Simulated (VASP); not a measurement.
Level of theory: LDA (Ceperley-Alder, Perdew-Zunger), VASP's LDA PAW potentials (set 64) (plane waves; VASP).

The input files of a VASP run:

**KPOINTS**
```
Automatic mesh
0
Gamma
7 7 4
0 0 0
```

File POSCAR:
```
CdI2
1.0
  1.8614947820  -3.2242058452   0.0000000000
  1.8614947820   3.2242058452   0.0000000000
  0.0000000000   0.0000000000   6.0485755433
Cd I
1 2
Cart
  1.8614947820   3.2242058452   0.0000000000
  1.8614947820   1.0747374312   1.7446980570
  1.8614947820  -1.0747374312   4.3038774863
```

### INCAR
```
SYSTEM = CdI2
PREC = Accurate; ENCUT = 500; LREAL = F
LASPH = T
EDIFF = 1E-6; NELM = 100; ALGO = Normal
LMAXMIX = 4
ISMEAR = 0; SIGMA = 0.05
IBRION = 2; NSW = 40; ISIF = 3
EDIFFG = -0.02; PSTRESS = 200
LWAVE = F; LCHARG = F
```

POTCAR, in this order: Cd I (LDA.64 set). Program: vasp_std.

The run wrote:

File OSZICAR:
```
       N       E                     dE             d eps       ncg     rms          rms(c)
DAV:   1     0.169329598874E+03    0.16933E+03   -0.12386E+04   960   0.134E+03
DAV:   2     0.304131865390E+01   -0.16629E+03   -0.16296E+03  1122   0.299E+02
DAV:   3    -0.608992806812E+01   -0.91312E+01   -0.90077E+01  1122   0.692E+01
DAV:   4    -0.622599423738E+01   -0.13607E+00   -0.13599E+00  1296   0.769E+00
DAV:   5    -0.622835078225E+01   -0.23565E-02   -0.23564E-02  1198   0.904E-01    0.144E+01
DAV:   6    -0.599599747693E+01    0.23235E+00   -0.58388E-01  1076   0.109E+01    0.102E+01
DAV:   7    -0.598002351622E+01    0.15974E-01   -0.33725E-01  1087   0.436E+00    0.835E-01
DAV:   8    -0.597167760024E+01    0.83459E-02   -0.55657E-02   998   0.319E+00    0.717E-01
DAV:   9    -0.597134967648E+01    0.32792E-03   -0.47484E-03  1092   0.552E-01    0.246E-01
DAV:  10    -0.597132506972E+01    0.24607E-04   -0.17962E-04  1206   0.105E-01    0.646E-02
DAV:  11    -0.597132468944E+01    0.38028E-06   -0.10525E-05  1228   0.316E-02    0.233E-02
DAV:  12    -0.597132519754E+01   -0.50809E-06   -0.11877E-06   683   0.833E-03
   1 F= 0.30919904E+01 E0= 0.30919904E+01  d E =0.309199E+01
```

**OUTCAR**
```
------------------------ aborting loop because EDIFF is reached ----------------------------------------
  FORCE on cell =-STRESS in cart. coord.  units (eV):
  Direction    XX          YY          ZZ          XY          YZ          ZX
  --------------------------------------------------------------------------------------
  Total        9.0637116      9.0637246      9.0776717     -0.0000000      0.0000000      0.0000000
  in kB      200.0087394    200.0090253    200.3167962     -0.0000000      0.0000000      0.0000000
  external PRESSURE =       0.1115203 kB  Pullay stress =     200.0000000 kB
  volume of cell :       72.61
      direct lattice vectors                 reciprocal lattice vectors
     1.861494782 -3.224205845  0.000000000     0.268601344 -0.155076947  0.000000000
     1.861494782  3.224205845  0.000000000     0.268601344  0.155076947  0.000000000
     0.000000000  0.000000000  6.048575543     0.000000000  0.000000000  0.165328182
  FREE ENERGIE OF THE ION-ELECTRON SYSTEM (eV)
  ---------------------------------------------------
  free  energy   TOTEN  =        -5.9713251975 eV

  energy  without entropy=       -5.9713251975  energy(sigma->0) =       -5.97132520
  enthalpy is  TOTEN    =         3.0919903831 eV   P V=        9.0633155807

 reached required accuracy - stopping structural energy minimisation
```
(Selected blocks of OUTCAR.)

The compound is CdI2 in the 1T layered structure. It was relaxed first under an external pressure of 20 GPa.
